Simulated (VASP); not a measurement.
All values below come from LDA (Ceperley-Alder, Perdew-Zunger), VASP's LDA PAW potentials (set 64) (plane waves; VASP).

A VASP calculation is set up with these files.

POSCAR:
```
SrBi3
1
    5.0496940000     0.0000000000     0.0000000000
    0.0000000000     5.0496940000     0.0000000000
    0.0000000000     0.0000000000     5.0496940000
Sr Bi
1 3
Direct
  0.0000000000   0.0000000000   0.0000000000
  0.5000000000   0.5000000000   0.0000000000
  0.0000000000   0.5000000000   0.5000000000
  0.5000000000   0.0000000000   0.5000000000
```

INCAR:
```
ENCUT = 300   ! plane-wave cut-off (eV)
LCHARG = .False.
SYSTEM = SrBi3
SIGMA = 0.1   ! width (eV)
EDIFF = 1E-6
LWAVE = .False.
LASPH = .True.
PREC = Accurate
ISIF = 2
LREAL = .False.
ISMEAR = 0   ! Gaussian
ALGO = Normal   ! blocked Davidson
LMAXMIX = 4   ! l cut-off of mixed one-centre charges
NELM = 100
```

KPOINTS:
```
Automatic mesh
0
Gamma
5 5 5
0 0 0
```

POTCAR, in this order: Sr_sv Bi_d (LDA.64 set). Program: vasp_std.

Output of the run:

### OSZICAR
```
       N       E                     dE             d eps       ncg     rms          rms(c)
DAV:   1     0.510577368826E+03    0.51058E+03   -0.21276E+04   660   0.134E+03
DAV:   2     0.282596304123E+02   -0.48232E+03   -0.47599E+03   702   0.424E+02
DAV:   3    -0.157831214260E+02   -0.44043E+02   -0.43713E+02   782   0.154E+02
DAV:   4    -0.176130599441E+02   -0.18299E+01   -0.18251E+01  1054   0.306E+01
DAV:   5    -0.176592792518E+02   -0.46219E-01   -0.46178E-01   974   0.369E+00    0.167E+01
DAV:   6    -0.175979450470E+02    0.61334E-01   -0.12301E-01   831   0.270E+00    0.881E+00
DAV:   7    -0.175838385775E+02    0.14106E-01   -0.81931E-02   782   0.214E+00    0.700E-01
DAV:   8    -0.175820810354E+02    0.17575E-02   -0.17877E-02   974   0.946E-01    0.112E-01
DAV:   9    -0.175822028694E+02   -0.12183E-03   -0.93330E-04   974   0.141E-01    0.604E-02
DAV:  10    -0.175822164932E+02   -0.13624E-04   -0.86051E-05   896   0.466E-02    0.306E-02
DAV:  11    -0.175822209276E+02   -0.44344E-05   -0.10788E-05   903   0.327E-02    0.104E-02
DAV:  12    -0.175822206936E+02    0.23400E-06   -0.12619E-06   591   0.829E-03
   1 F= -.17582221E+02 E0= -.17573602E+02  d E =-.172371E-01
```

**OUTCAR**
```
------------------------ aborting loop because EDIFF is reached ----------------------------------------
  FORCE on cell =-STRESS in cart. coord.  units (eV):
  Direction    XX          YY          ZZ          XY          YZ          ZX
  --------------------------------------------------------------------------------------
  Total       -2.7820712     -2.7820712     -2.7820712     -0.0000000      0.0000000     -0.0000000
  in kB      -34.6165384    -34.6165384    -34.6165384     -0.0000000      0.0000000     -0.0000000
  external PRESSURE =     -34.6165384 kB  Pullay stress =       0.0000000 kB
  volume of cell :      128.76
      direct lattice vectors                 reciprocal lattice vectors
     5.049694000  0.000000000  0.000000000     0.198031802  0.000000000  0.000000000
     0.000000000  5.049694000  0.000000000     0.000000000  0.198031802  0.000000000
     0.000000000  0.000000000  5.049694000     0.000000000  0.000000000  0.198031802
  FREE ENERGIE OF THE ION-ELECTRON SYSTEM (eV)
  ---------------------------------------------------
  free  energy   TOTEN  =       -17.5822206936 eV

  energy  without entropy=      -17.5649835966  energy(sigma->0) =      -17.57360215
```
(Selected blocks of OUTCAR.)

At this cut-off the stress carries a Pulay error, which pulls relaxed volumes low.

The structure comes from a computed database's SrBi3 entry (Pm-3m); how it stands against other phases isn't given here. The cell was not relaxed at this level. The run is one of a series of settings (GGA removed, POTCAR Sr_sv Bi_d (LDA.64 set) against the base run), some of them coarse on purpose. The electron count is odd and the run is not spin-polarised, which forces a metal.
